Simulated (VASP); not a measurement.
Computed with LDA (Ceperley-Alder, Perdew-Zunger), VASP's LDA PAW potentials (set 64) (plane waves; VASP).

Input for VASP

**POSCAR**
```
WO3
1.0
  7.3703189539   0.0000000000   0.0000000000
 -3.6851594769   6.3828833467   0.0000000000
  0.0000000000   0.0000000000   3.7902536152
W O
3 9
Direct
  0.5000000000   0.5000000000   0.0000000000
  0.0000000000   0.5000000000   0.0000000000
  0.5000000000   0.0000000000   0.0000000000
  0.2144601077   0.4289202153   0.0000000000
  0.7855398923   0.5710797847   0.0000000000
  0.7855398924   0.2144601077   0.0000000000
  0.2144601076   0.7855398923   0.0000000000
  0.5710797847   0.7855398923   0.0000000000
  0.4289202153   0.2144601077   0.0000000000
  0.0000000000   0.5000000000   0.5000000000
  0.5000000000   0.0000000000   0.5000000000
  0.5000000000   0.5000000000   0.5000000000
```

**INCAR**
```
SYSTEM = WO3
PREC = Accurate
ENCUT = 520
EDIFF = 1E-6
NELM = 100
ALGO = Normal
LREAL = .FALSE.
LASPH = .TRUE.
ISMEAR = 0
SIGMA = 0.05
LMAXMIX = 6
LWAVE = .FALSE.
LCHARG = .FALSE.
IBRION = 2
ISIF = 3
NSW = 60
EDIFFG = -0.02
```

File KPOINTS:
```
Automatic mesh
0
Gamma
  3 3 5
0 0 0
```

POTCAR, in this order: W_sv O (LDA.64 set). Program: vasp_std.

What will the output report for the number of irreducible k-points (NKPTS), number of bands (NBANDS), largest plane-wave count, number of space-group operations, FFT grid (NGX, NGY, NGZ)?

```json
{
 "number of irreducible k-points (NKPTS)": "9",
 "number of bands (NBANDS)": "57",
 "largest_plane_wave_count": "4826",
 "number_of_space_group_operations": "24",
 "FFT grid (NGX, NGY, NGZ)": "56 × 56 × 28"
}
```

The structure comes from a computed database's WO3 entry (P6/mmm); how it stands against other phases isn't given here. This run relaxes it. Symmetry was kept, so distortions that lower it aren't found. The start is the result of an earlier pass.
